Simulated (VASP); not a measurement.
OSZICAR of a VASP run on HgS (space group P3_221):

**OSZICAR**
```
       N       E                     dE             d eps       ncg     rms          rms(c)
DAV:   1     0.288567240770E+03    0.28857E+03   -0.19145E+04   640   0.993E+02
DAV:   2     0.294160068790E+00   -0.28827E+03   -0.28292E+03   736   0.292E+02
DAV:   3    -0.152717194588E+02   -0.15566E+02   -0.15504E+02   784   0.686E+01
DAV:   4    -0.154552907532E+02   -0.18357E+00   -0.18347E+00   720   0.767E+00
DAV:   5    -0.154587103150E+02   -0.34196E-02   -0.34191E-02   792   0.100E+00    0.179E+01
DAV:   6    -0.135969908671E+02    0.18617E+01   -0.51962E+00   848   0.207E+01    0.139E+01
DAV:   7    -0.136019451728E+02   -0.49543E-02   -0.17552E+00   760   0.609E+00    0.544E+00
DAV:   8    -0.135793900584E+02    0.22555E-01   -0.19423E-01   712   0.366E+00    0.829E-01
DAV:   9    -0.135780845266E+02    0.13055E-02   -0.22035E-02   744   0.135E+00    0.229E-01
DAV:  10    -0.135782725313E+02   -0.18800E-03   -0.10717E-03   752   0.182E-01    0.170E-01
DAV:  11    -0.135783991432E+02   -0.12661E-03   -0.83237E-04   720   0.216E-01    0.539E-02
DAV:  12    -0.135783782431E+02    0.20900E-04   -0.13972E-04   712   0.834E-02    0.359E-02
DAV:  13    -0.135783811130E+02   -0.28700E-05   -0.10208E-05   728   0.188E-02    0.248E-02
DAV:  14    -0.135783785560E+02    0.25570E-05   -0.13527E-05   776   0.310E-02    0.435E-03
DAV:  15    -0.135783788318E+02   -0.27579E-06   -0.18396E-06   448   0.635E-03
   1 F= -.13578379E+02 E0= -.13578379E+02  d E =-.777242E-13
```

**Question.** Which electronic solver shows in the log?

**Answer.** It is blocked Davidson (ALGO = Normal, or the opening steps of other solvers). The INCAR had ALGO = Normal.

**Question.** Did the electronic loop converge?

**Answer.** The calculation finished and met its thresholds. It stopped with EDIFF = 1E-6, NELM = 100 (PBE GGA, plane waves, VASP's PBE PAW potentials (set 64)).

The structure comes from a computed database's HgS entry, with the lattice scaled by 0.98, so its volume differs by -5.9 % from the entry's. The cell was not relaxed at this level.
